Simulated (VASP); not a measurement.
Computed with PBE GGA with D3 dispersion (Becke-Johnson damping), VASP's PBE PAW potentials (set 64) (plane waves; VASP).

A VASP calculation is set up with these files.

### KPOINTS
```
Automatic mesh
0
Gamma
8 8 8
0 0 0
```

INCAR:
```
ALGO = Normal
EDIFF = 1E-7
ENCUT = 520
GGA = PE
ISIF = 2
ISMEAR = 0
IVDW = 12
LASPH = .TRUE.
LCHARG = .FALSE.
LMAXMIX = 4
LREAL = .FALSE.
LWAVE = .FALSE.
NELM = 100
PREC = Accurate
SIGMA = 0.05
SYSTEM = MgSe
```

File POSCAR:
```
MgSe
5.527030
  0.0000000000   0.4999999959   0.4999999959
  0.4999999959   0.0000000000   0.4999999959
  0.4999999959   0.4999999959   0.0000000000
Mg Se
1 1
Direct
  0.0000000000   0.0000000000   0.0000000000
  0.5000000000   0.5000000000   0.5000000000
```

POTCAR, in this order: Mg Se (PBE.64 set). Program: vasp_std.

Output

**OSZICAR**
```
       N       E                     dE             d eps       ncg     rms          rms(c)
DAV:   1     0.227413540259E+02    0.22741E+02   -0.34654E+03   464   0.786E+02
DAV:   2    -0.670699132078E+01   -0.29448E+02   -0.28562E+02   608   0.970E+01
DAV:   3    -0.780345000569E+01   -0.10965E+01   -0.10965E+01   616   0.256E+01
DAV:   4    -0.780629770004E+01   -0.28477E-02   -0.28477E-02   696   0.153E+00
DAV:   5    -0.780630018037E+01   -0.24803E-05   -0.24803E-05   624   0.376E-02    0.292E+00
DAV:   6    -0.753433581837E+01    0.27196E+00   -0.58564E-01   504   0.354E+00    0.184E+00
DAV:   7    -0.748995245020E+01    0.44383E-01   -0.23607E-01   592   0.241E+00    0.926E-01
DAV:   8    -0.748927518591E+01    0.67726E-03   -0.98825E-03   512   0.725E-01    0.208E-01
DAV:   9    -0.748923544857E+01    0.39737E-04   -0.13730E-04   656   0.873E-02    0.126E-01
DAV:  10    -0.748925582135E+01   -0.20373E-04   -0.18770E-04   568   0.760E-02    0.278E-02
DAV:  11    -0.748925003124E+01    0.57901E-05   -0.24706E-05   536   0.245E-02    0.105E-02
DAV:  12    -0.748925011381E+01   -0.82573E-07   -0.22068E-06   616   0.875E-03    0.181E-03
DAV:  13    -0.748925006716E+01    0.46650E-07   -0.16669E-08   360   0.117E-03
   1 F= -.82047734E+01 E0= -.82047734E+01  d E =-.184097E-15
```

### OUTCAR
```
------------------------ aborting loop because EDIFF is reached ----------------------------------------
 Edisp (eV)   -0.71552
  FORCE on cell =-STRESS in cart. coord.  units (eV):
  Direction    XX          YY          ZZ          XY          YZ          ZX
  --------------------------------------------------------------------------------------
  Total      -0.92137    -0.92137    -0.92137    -0.00000    -0.00000     0.00000
  in kB     -34.97269   -34.97269   -34.97269    -0.00000    -0.00000     0.00000
  external pressure =      -34.97 kB  Pullay stress =        0.00 kB
  volume of cell :       42.21
      direct lattice vectors                 reciprocal lattice vectors
     0.000000000  2.763514977  2.763514977    -0.180929000  0.180929000  0.180929000
     2.763514977  0.000000000  2.763514977     0.180929000 -0.180929000  0.180929000
     2.763514977  2.763514977  0.000000000     0.180929000  0.180929000 -0.180929000
 POSITION                                       TOTAL-FORCE (eV/Angst)
 -----------------------------------------------------------------------------------
      0.00000      0.00000      0.00000        -0.000000     -0.000000     -0.000000
      2.76351      2.76351      2.76351         0.000000      0.000000      0.000000
 -----------------------------------------------------------------------------------
    total drift:                               -0.000000     -0.000000      0.000000
  FREE ENERGIE OF THE ION-ELECTRON SYSTEM (eV)
  ---------------------------------------------------
  free  energy   TOTEN  =        -8.2047733973 eV

  energy  without entropy=       -8.2047733973  energy(sigma->0) =       -8.20477340
```
(Selected blocks of OUTCAR.)

The compound is MgSe in the rock salt structure. This cell is one point of a volume scan, at 1.06 of the reference volume.
